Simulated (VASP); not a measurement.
Level of theory: LDA (Ceperley-Alder, Perdew-Zunger), VASP's LDA PAW potentials (set 64) (plane waves; VASP).

A VASP calculation is set up with these files.

**INCAR**
```
LREAL = .False.
ISMEAR = 0   # Gaussian
MAGMOM = 3.7 -3.7 2*0.0
LMAXMIX = 4   # l cut-off of mixed one-centre charges
LWAVE = .False.
LCHARG = .False.
ALGO = Normal
ENCUT = 400   # plane-wave cut-off (eV)
SIGMA = 0.05   # width (eV)
ISPIN = 2
SYSTEM = MnS
EDIFF = 1E-7
ICHARG = 11   # fixed density
LORBIT = 11
NELM = 100   # most electronic steps
PREC = Accurate
LASPH = .True.   # aspherical one-centre terms
```

KPOINTS:
```
k-points along high-symmetry lines
12
Line-mode
Reciprocal
  0.000000   0.000000   0.000000 ! GAMMA
  0.500000   0.500000   0.500000 ! T

  0.500000   0.500000   0.500000 ! T
  0.812500   0.187500   0.500000 ! H_2

  0.500000  -0.187500   0.187500 ! H_0
  0.500000  -0.000000  -0.000000 ! L

  0.500000  -0.000000  -0.000000 ! L
  0.000000   0.000000   0.000000 ! GAMMA

  0.000000   0.000000   0.000000 ! GAMMA
  0.343750  -0.343750   0.000000 ! S_0

  0.656250  -0.000000   0.343750 ! S_2
  0.500000   0.000000   0.500000 ! F

  0.500000   0.000000   0.500000 ! F
  0.000000   0.000000   0.000000 ! GAMMA
```

POSCAR:
```
MnS
1
    4.8953843847     2.4436272371     2.4436272371
    2.4436272371     4.8953843847     2.4436272371
    2.4436272371     2.4436272371     4.8953843847
Mn S
2 2
Direct
  0.0000000000   1.0000000000   1.0000000000
  0.5000000000   0.5000000000   0.5000000000
  0.2500000000   0.2500000000   0.2500000000
  0.7500000000   0.7500000000   0.7500000000
```

POTCAR, in this order: Mn_pv S (LDA.64 set). Program: vasp_std. Read from the step before: CHGCAR.

The run wrote:

### OSZICAR
```
       N       E                     dE             d eps       ncg     rms          rms(c)
DAV:   1     0.328980389551E+03    0.32898E+03   -0.19322E+04  8536   0.157E+03
DAV:   2    -0.455323554486E+01   -0.33353E+03   -0.32860E+03  8092   0.448E+02
DAV:   3    -0.282823930141E+02   -0.23729E+02   -0.23182E+02 10362   0.117E+02
DAV:   4    -0.289615344065E+02   -0.67914E+00   -0.67006E+00  8477   0.186E+01
DAV:   5    -0.289791279565E+02   -0.17594E-01   -0.17588E-01  9580   0.319E+00
DAV:   6    -0.289795668670E+02   -0.43891E-03   -0.43890E-03  9005   0.525E-01
DAV:   7    -0.289795836039E+02   -0.16737E-04   -0.16736E-04 10257   0.104E-01
DAV:   8    -0.289795843381E+02   -0.73419E-06   -0.73444E-06  9083   0.191E-02
DAV:   9    -0.289795843778E+02   -0.39737E-07   -0.38655E-07  8319   0.411E-03
   1 F= -.28979584E+02 E0= -.28979174E+02  d E =-.820049E-03  mag=    -0.0000
```

OUTCAR:
```



 magnetization (x)

# of ion       s       p       d       tot
------------------------------------------
    1        0.008   0.007   3.576   3.591
    2       -0.008  -0.007  -3.576  -3.591
    3        0.000   0.000   0.000   0.000
    4        0.000   0.000   0.000   0.000
--------------------------------------------------
tot          0.000   0.000   0.000   0.000
```
(Selected blocks of OUTCAR.)

File OUTCAR:
```
 val. band max:        8.4908461048   @ k =   0.5000  -0.0341   0.0341

 cond. band min:       8.5592116667   @ k =   0.2727   0.0000   0.0000



 spin component 1

 k-point     1 :       0.0000    0.0000    0.0000
  band No.  band energies     occupation
      1     -41.1248      1.00000
      2     -41.1248      1.00000
      3     -41.0712      1.00000
      4     -37.4785      1.00000
      5     -37.4785      1.00000
      6     -37.3869      1.00000
      7      -7.0435      1.00000
      8      -5.1523      1.00000
      9       0.6671      1.00000
     10       3.6586      1.00000
     11       3.6586      1.00000
     12       5.7364      1.00000
     13       5.7364      1.00000
     14       5.9469      1.00000
     15       6.7365      1.00000
     16       6.7365      1.00000
     17       6.7596      1.00000
     18       6.8206      1.00000
     19       6.8206      1.00000
     20       8.8697      0.00000
     21       8.8697      0.00000
     22       9.0917      0.00000
     23      11.3587      0.00000

 k-point     2 :       0.0455    0.0455    0.0455
  band No.  band energies     occupation
      1     -41.1248      1.00000
      2     -41.1248      1.00000
      3     -41.0712      1.00000
      4     -37.4786      1.00000
      5     -37.4786      1.00000
      6     -37.3869      1.00000
      7      -7.0366      1.00000
      8      -5.1671      1.00000
      9       0.6933      1.00000
     10       3.6638      1.00000
     11       3.6638      1.00000
     12       5.7371      1.00000
     13       5.7371      1.00000
     14       5.9209      1.00000
     15       6.5599      1.00000
     16       6.5599      1.00000
     17       6.7397      1.00000
     18       7.0017      1.00000
     19       7.0017      1.00000
     20       8.8668      0.00000
     21       8.8668      0.00000
     22       9.0891      0.00000
     23      11.3410      0.00000

...
```

The density is held fixed in this step, so its total energy and stress have no physical meaning.

The compound is MnS in the rock salt, AFM-II order structure. It was relaxed first, which changed the volume by -17 %. At this level and volume it comes out as a metal: bands 18 and 19 cross the Fermi level between GAMMA and T. The lines "val. band max" and "cond. band min" therefore don't enclose a band gap; they only sort the states on the path by occupation.
